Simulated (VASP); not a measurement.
**GaN in VASP: how settings move the r2SCAN single point**

Aim: see what changed inputs do to the r2SCAN single point of GaN (zincblende), under -2.0 % equal strain in all directions.

Code: VASP 6.6.1. PAW datasets, plane waves. Calculated at 0 K for a non-magnetic cell.

### Step 1. The structure to begin with

The cell comes from an earlier relaxation with r2SCAN in another program.

It is cubic, F-43m (No. 216); conventional cell a = 4.408 Å, 10.71 Å³ an atom. Ga has 4 N at 1.91 Å; N has 4 Ga at 1.91 Å.

As a file:

```cif
data_structure
_symmetry_space_group_name_H-M 'P 1'
_symmetry_Int_Tables_number 1
_cell_length_a 3.1169
_cell_length_b 3.1169
_cell_length_c 3.1169
_cell_angle_alpha 60.000
_cell_angle_beta 60.000
_cell_angle_gamma 60.000
_cell_volume 21.41
loop_
_atom_site_label
_atom_site_type_symbol
_atom_site_fract_x
_atom_site_fract_y
_atom_site_fract_z
_atom_site_occupancy
Ga1 Ga 0.00000 0.00000 0.00000 1
N1 N 0.25000 0.25000 0.25000 1
```

### Step 2. Baseline

Contents of INCAR:

```
ENCUT = 520.000000
SIGMA = 0.010000
EDIFF = 1.00e-07
ALGO = Normal
METAGGA = R2SCAN
PREC = Accurate
IBRION = -1
ISIF = 2
ISMEAR = 0
NBANDS = 16
NELM = 120
NSW = 0
LASPH = .TRUE.
LCHARG = .FALSE.
LWAVE = .FALSE.
LREAL = .FALSE.
```

Contents of KPOINTS:

```
KPOINTS created by Atomic Simulation Environment
0
Gamma
10 10 10
0 0 0
```

Contents of POSCAR:

```
Ga N
 1.0000000000000000
     0.0000000000000000    2.2039734903000001    2.2039734903000001
     2.2039734903000001    0.0000000000000000    2.2039734903000001
     2.2039734903000001    2.2039734903000001    0.0000000000000000
 Ga  N
   1   1
Cartesian
  0.0000000000000000  0.0000000000000000  0.0000000000000000
  1.1019867451500001  1.1019867451500001  1.1019867451500001
```

A file KPOINTS_OPT adds named points for the levels; it doesn't enter the self-consistent loop.

Potentials: the recommended PBE PAW datasets, 18 valence electrons.

Command:

```sh
$ mpirun -np 1 vasp_std
```

The closing lines of the self-consistent loop in OSZICAR:

```text
DAV:  17    -0.218315772381E+02   -0.23051E-06   -0.65224E-07  1984   0.157E-02    0.273E-03
DAV:  18    -0.218315773872E+02   -0.14902E-06   -0.53652E-07  1960   0.952E-03    0.706E-04
DAV:  19    -0.218315773456E+02    0.41548E-07   -0.48594E-08   832   0.243E-03
   1 F= -.21831577E+02 E0= -.21831577E+02  d E =-.453838E-31
```

It took 52 s on 1 MPI rank of Intel Xeon Platinum 8488C, shared host; peak memory 0.16 GiB.

Values of the reference: energy (σ→0) -21.8316 eV, pressure 14.84 GPa, gap on the mesh 2.56 eV.

### Step 3. Altered input 1

INCAR: that of step 2 with these lines changed.

```diff
@@ -16 +16,2 @@
 LREAL = .FALSE.
+NELECT = 18.02
```

KPOINTS is that of step 2.

POSCAR is that of step 2.

Command:

```sh
$ mpirun -np 1 vasp_std
```

Standard output, without the iteration lines:

```text
POSCAR found type information on POSCAR GaN
 POSCAR found :  2 types and       2 ions
 -----------------------------------------------------------------------------
|                                                                             |
|                                                                             |
|     You enforced a specific xc type in the INCAR file but a different       |
|     I HOPE YOU KNOW WHAT YOU ARE DOING!                                     |
|                                                                             |
 -----------------------------------------------------------------------------

 LDA part: xc-table for (None), standard interpolation
 POSCAR, INCAR and KPOINTS ok, starting setup
 FFT: planning ... GRIDC
 FFT: planning ... GRID_SOFT
 FFT: planning ... GRID
 WAVECAR not read
 entering main loop
 the old and the new charge density differ
    0.749E+00
```

OSZICAR:

```text
N       E                     dE             d eps       ncg     rms          rms(c)
DAV:   1     0.711710955637E+02    0.71171E+02   -0.95444E+03  1688   0.212E+03
DAV:   2    -0.210580695663E+02   -0.92229E+02   -0.86546E+02  1736   0.338E+02
DAV:   3    -0.266184716450E+02   -0.55604E+01   -0.55384E+01  1704   0.717E+01
DAV:   4    -0.266831134251E+02   -0.64642E-01   -0.64634E-01  1936   0.804E+00
DAV:   5    -0.266839057453E+02   -0.79232E-03   -0.79231E-03  1752   0.792E-01    0.749E+00
DAV:   6    -0.215684539479E+02    0.51155E+01   -0.35718E+00  2296   0.429E+01    0.254E+00
DAV:   7    -0.216406014954E+02   -0.72148E-01   -0.51305E-01  1672   0.730E+00    0.179E+00
DAV:   8    -0.216509170544E+02   -0.10316E-01   -0.32955E-02  2016   0.490E+00    0.260E-01
DAV:   9    -0.216497798928E+02    0.11372E-02   -0.11509E-02  2216   0.271E+00    0.131E-01
DAV:  10    -0.216498715153E+02   -0.91623E-04   -0.84083E-04  1792   0.264E-01    0.122E-01
DAV:  11    -0.216498619188E+02    0.95966E-05   -0.96196E-05  1976   0.124E-01    0.101E-01
DAV:  12    -0.216498792321E+02   -0.17313E-04   -0.17229E-04  1816   0.137E-01    0.503E-02
DAV:  13    -0.216498720904E+02    0.71416E-05   -0.10819E-05  1832   0.619E-02    0.317E-02
DAV:  14    -0.216498720752E+02    0.15204E-07   -0.14015E-05  1944   0.586E-02    0.117E-02
DAV:  15    -0.216498725218E+02   -0.44658E-06   -0.30376E-06  2016   0.224E-02    0.563E-03
DAV:  16    -0.216498726298E+02   -0.10796E-06   -0.15897E-07  1400   0.395E-03    0.506E-03
DAV:  17    -0.216498727577E+02   -0.12793E-06   -0.25977E-07  1688   0.103E-02    0.250E-03
DAV:  18    -0.216498728232E+02   -0.65515E-07   -0.44037E-07  1824   0.875E-03
   1 F= -.21649873E+02 E0= -.21649862E+02  d E =-.212006E-04
```

Parts of OUTCAR:

```text
k-points           NKPTS =     47   k-points in BZ     NKDIM =     47   number of bands    NBANDS=     16

   NELECT =      18.0200    total number of electrons

   dimension x,y,z NGX =    24 NGY =   24 NGZ =   24
   dimension x,y,z NGXF=    48 NGYF=   48 NGZF=   48

  energy-cutoff  :      520.00
  volume of cell :       21.41
      direct lattice vectors                 reciprocal lattice vectors
     0.000000000  2.203973490  2.203973490    -0.226862983  0.226862983  0.226862983
     2.203973490  0.000000000  2.203973490     0.226862983 -0.226862983  0.226862983
     2.203973490  2.203973490  0.000000000     0.226862983  0.226862983 -0.226862983

 k-points in reciprocal lattice and weights: KPOINTS created by Atomic Simulation Env
   0.00000000  0.00000000  0.00000000       0.001
   0.10000000  0.00000000  0.00000000       0.008
   0.20000000  0.00000000  0.00000000       0.008
   0.30000000  0.00000000  0.00000000       0.008
   0.40000000  0.00000000  0.00000000       0.008
   0.50000000  0.00000000  0.00000000       0.004
   0.10000000  0.10000000  0.00000000       0.006
   0.20000000  0.10000000  0.00000000       0.024
[... 39 more k-points ...]

 E-fermi :   9.3944

 k-point     1 :       0.0000    0.0000    0.0000
  band No.  band energies     occupation
      1     -11.5650      2.00000
      2      -8.1392      2.00000
      3      -8.1392      2.00000
      4      -8.1392      2.00000
      5      -7.7095      2.00000
      6      -7.7095      2.00000
      7       5.7739      2.00000
      8       5.7739      2.00000
      9       5.7739      2.00000
     10       8.3206      2.00000
     11      17.1971      0.00000
     12      17.1972      0.00000
     13      17.1972      0.00000
     14      25.2412      0.00000
     15      26.0161      0.00000
     16      26.0161      0.00000

 k-point     2 :       0.1000    0.0000    0.0000
  band No.  band energies     occupation
      1     -11.4396      2.00000
      2      -8.1220      2.00000
      3      -8.1220      2.00000
      4      -8.1024      2.00000
      5      -7.7111      2.00000
      6      -7.7111      2.00000
      7       4.6894      2.00000
      8       5.6544      2.00000
      9       5.6544      2.00000
     10       9.1374      2.00000
     11      16.6958      0.00000
     12      17.3820      0.00000
     13      17.3821      0.00000
     14      24.5458      0.00000
     15      24.5458      0.00000
     16      24.7250      0.00000

 k-point     3 :       0.2000    0.0000    0.0000
  band No.  band energies     occupation
      1     -11.1124      2.00000
      2      -8.0815      2.00000
      3      -8.0815      2.00000
      4      -7.9487      2.00000
      5      -7.7100      2.00000
      6      -7.7099      2.00000
      7       2.7363      2.00000
      8       5.3605      2.00000
      9       5.3605      2.00000
     10      10.2894      0.00000
     11      15.8973      0.00000
     12      17.6582      0.00000
     13      17.6582      0.00000
     14      23.5405      0.00000
     15      23.7359      0.00000
     16      23.7359      0.00000

[... the tables of k-points 4 to 47 left out ...]

  Total        2.3411110      2.3411110      2.3411110      0.0000000      0.0000000      0.0000000
  in kB      175.1795815    175.1795815    175.1795815      0.0000000      0.0000000      0.0000000
  external PRESSURE =     175.1795815 kB  Pullay stress =       0.0000000 kB

 POSITION                                       TOTAL-FORCE (eV/Angst)
 -----------------------------------------------------------------------------------
      0.00000      0.00000      0.00000        -0.000000      0.000000     -0.000000
      1.10199      1.10199      1.10199         0.000000     -0.000000      0.000000
 -----------------------------------------------------------------------------------
    total drift:                                0.000007      0.000007      0.000007

  FREE ENERGIE OF THE ION-ELECTRON SYSTEM (eV)
  ---------------------------------------------------
  free  energy   TOTEN  =       -21.6498728232 eV

  energy  without entropy=      -21.6498516227  energy(sigma->0) =      -21.64986222
```

It took 46 s on 1 MPI rank of Intel Xeon Platinum 8488C, shared host; peak memory 0.15 GiB.

Changed: NELECT = 18.02. VASP runs to the end. Its total energy is on another scale than the reference's; the pressure goes from 14.8 to 17.5 GPa. The pressure of a charged cell depends on the background and is no physical response. The cell is charged, with a uniform background to balance it.

### Step 4. Altered input 2

Contents of INCAR:

```
SIGMA = 0.010000
EDIFF = 1.00e-07
ALGO = Normal
METAGGA = R2SCAN
IBRION = -1
ISIF = 2
ISMEAR = 0
NBANDS = 16
NSW = 0
LASPH = .TRUE.
LCHARG = .FALSE.
LWAVE = .FALSE.
LREAL = .FALSE.
PREC = High
ENCUT = 450
NELM = 71
```

KPOINTS is that of step 2.

POSCAR is that of step 2.

Command:

```sh
$ mpirun -np 1 vasp_std
```

Printed to the terminal (iteration lines stand in OSZICAR):

```text
POSCAR found type information on POSCAR GaN
 POSCAR found :  2 types and       2 ions
 -----------------------------------------------------------------------------
|                                                                             |
|                                                                             |
|     You enforced a specific xc type in the INCAR file but a different       |
|     I HOPE YOU KNOW WHAT YOU ARE DOING!                                     |
|                                                                             |
 -----------------------------------------------------------------------------

 LDA part: xc-table for (None), standard interpolation
 POSCAR, INCAR and KPOINTS ok, starting setup
 FFT: planning ... GRIDC
 FFT: planning ... GRID_SOFT
 FFT: planning ... GRID
 WAVECAR not read
 entering main loop
```

OSZICAR:

```text
N       E                     dE             d eps       ncg     rms          rms(c)
DAV:   1     0.607477052436E+02    0.60748E+02   -0.88149E+03  1736   0.196E+03
DAV:   2    -0.221168317175E+02   -0.82865E+02   -0.77906E+02  1720   0.307E+02
DAV:   3    -0.267626409005E+02   -0.46458E+01   -0.46307E+01  1808   0.641E+01
DAV:   4    -0.268081059894E+02   -0.45465E-01   -0.45462E-01  1896   0.668E+00
DAV:   5    -0.268087157850E+02   -0.60980E-03   -0.60979E-03  1856   0.690E-01    0.742E+00
DAV:   6    -0.217457120253E+02    0.50630E+01   -0.35056E+00  2280   0.424E+01    0.257E+00
DAV:   7    -0.218165009072E+02   -0.70789E-01   -0.49891E-01  1696   0.707E+00    0.182E+00
DAV:   8    -0.218276434974E+02   -0.11143E-01   -0.31551E-02  1992   0.480E+00    0.259E-01
DAV:   9    -0.218265595397E+02    0.10840E-02   -0.11475E-02  2232   0.267E+00    0.135E-01
DAV:  10    -0.218266549260E+02   -0.95386E-04   -0.79721E-04  1784   0.249E-01    0.134E-01
DAV:  11    -0.218266773844E+02   -0.22458E-04   -0.26534E-05  2344   0.785E-02    0.137E-01
DAV:  12    -0.218268150068E+02   -0.13762E-03   -0.37465E-03  2008   0.108E+00    0.327E-01
DAV:  13    -0.218270601688E+02   -0.24516E-03   -0.43598E-03  2200   0.106E+00    0.628E-01
DAV:  14    -0.218270985995E+02   -0.38431E-04   -0.50457E-04  1720   0.214E-01    0.647E-01
DAV:  15    -0.218270619011E+02    0.36698E-04   -0.14806E-05  2256   0.878E-02    0.659E-01
DAV:  16    -0.218269397340E+02    0.12217E-03   -0.16004E-04  2032   0.276E-01    0.575E-01
DAV:  17    -0.218267777867E+02    0.16195E-03   -0.58913E-04  2152   0.462E-01    0.431E-01
DAV:  18    -0.218266629386E+02    0.11485E-03   -0.12299E-03  2168   0.628E-01    0.241E-01
DAV:  19    -0.218266336191E+02    0.29319E-04   -0.71439E-04  2296   0.417E-01    0.102E-01
DAV:  20    -0.218266358521E+02   -0.22330E-05   -0.16526E-04  2264   0.213E-01    0.364E-02
DAV:  21    -0.218266379980E+02   -0.21458E-05   -0.37075E-05  2168   0.773E-02    0.906E-03
DAV:  22    -0.218266394059E+02   -0.14080E-05   -0.42594E-06  2208   0.331E-02    0.159E-03
DAV:  23    -0.218266396958E+02   -0.28990E-06   -0.50478E-07  2008   0.749E-03    0.210E-03
DAV:  24    -0.218266397043E+02   -0.84910E-08   -0.20141E-08   984   0.160E-03
   1 F= -.21826640E+02 E0= -.21826640E+02  d E =-.949143E-28
```

Parts of OUTCAR:

```text
k-points           NKPTS =     47   k-points in BZ     NKDIM =     47   number of bands    NBANDS=     16

   NELECT =      18.0000    total number of electrons

   dimension x,y,z NGX =    24 NGY =   24 NGZ =   24
   dimension x,y,z NGXF=    36 NGYF=   36 NGZF=   36

  energy-cutoff  :      450.00
  volume of cell :       21.41
      direct lattice vectors                 reciprocal lattice vectors
     0.000000000  2.203973490  2.203973490    -0.226862983  0.226862983  0.226862983
     2.203973490  0.000000000  2.203973490     0.226862983 -0.226862983  0.226862983
     2.203973490  2.203973490  0.000000000     0.226862983  0.226862983 -0.226862983

 k-points in reciprocal lattice and weights: KPOINTS created by Atomic Simulation Env
   0.00000000  0.00000000  0.00000000       0.001
   0.10000000  0.00000000  0.00000000       0.008
   0.20000000  0.00000000  0.00000000       0.008
   0.30000000  0.00000000  0.00000000       0.008
   0.40000000  0.00000000  0.00000000       0.008
   0.50000000  0.00000000  0.00000000       0.004
   0.10000000  0.10000000  0.00000000       0.006
   0.20000000  0.10000000  0.00000000       0.024
[... 39 more k-points ...]

 E-fermi :   5.8458

 k-point     1 :       0.0000    0.0000    0.0000
  band No.  band energies     occupation
      1     -11.5636      2.00000
      2      -8.1315      2.00000
      3      -8.1315      2.00000
      4      -8.1314      2.00000
      5      -7.7021      2.00000
      6      -7.7021      2.00000
      7       5.7727      2.00000
      8       5.7727      2.00000
      9       5.7727      2.00000
     10       8.3322      0.00000
     11      17.2127      0.00000
     12      17.2130      0.00000
     13      17.2130      0.00000
     14      25.2606      0.00000
     15      26.0362      0.00000
     16      26.0363      0.00000

 k-point     2 :       0.1000    0.0000    0.0000
  band No.  band energies     occupation
      1     -11.4387      2.00000
      2      -8.1145      2.00000
      3      -8.1144      2.00000
      4      -8.0947      2.00000
      5      -7.7038      2.00000
      6      -7.7038      2.00000
      7       4.6882      2.00000
      8       5.6512      2.00000
      9       5.6513      2.00000
     10       9.1474      0.00000
     11      16.7118      0.00000
     12      17.3975      0.00000
     13      17.3978      0.00000
     14      24.5614      0.00000
     15      24.5615      0.00000
     16      24.7454      0.00000

 k-point     3 :       0.2000    0.0000    0.0000
  band No.  band energies     occupation
      1     -11.1123      2.00000
      2      -8.0741      2.00000
      3      -8.0740      2.00000
      4      -7.9409      2.00000
      5      -7.7027      2.00000
      6      -7.7027      2.00000
      7       2.7374      2.00000
      8       5.3559      2.00000
      9       5.3559      2.00000
     10      10.2997      0.00000
     11      15.9124      0.00000
     12      17.6735      0.00000
     13      17.6738      0.00000
     14      23.5596      0.00000
     15      23.7509      0.00000
     16      23.7511      0.00000

[... the tables of k-points 4 to 47 left out ...]

  Total        1.8432722      1.8432722      1.8432722     -0.0000000     -0.0000000      0.0000000
  in kB      137.9275268    137.9275268    137.9275268     -0.0000000     -0.0000000      0.0000000
  external PRESSURE =     137.9275268 kB  Pullay stress =       0.0000000 kB

 POSITION                                       TOTAL-FORCE (eV/Angst)
 -----------------------------------------------------------------------------------
      0.00000      0.00000      0.00000        -0.000000      0.000000      0.000000
      1.10199      1.10199      1.10199         0.000000     -0.000000     -0.000000
 -----------------------------------------------------------------------------------
    total drift:                               -0.000075     -0.000075     -0.000075

  FREE ENERGIE OF THE ION-ELECTRON SYSTEM (eV)
  ---------------------------------------------------
  free  energy   TOTEN  =       -21.8266397043 eV

  energy  without entropy=      -21.8266397043  energy(sigma->0) =      -21.82663970
```

Wall time 63 s (1 MPI rank of Intel Xeon Platinum 8488C, shared host); peak memory 0.13 GiB.

Changed: PREC = High, ENCUT = 450, NELM = 71. VASP runs to the end. Against the reference the energy moves by +2.5 meV/atom; the pressure goes from 14.8 to 13.8 GPa.

(Part 1 of 2 ends here.)
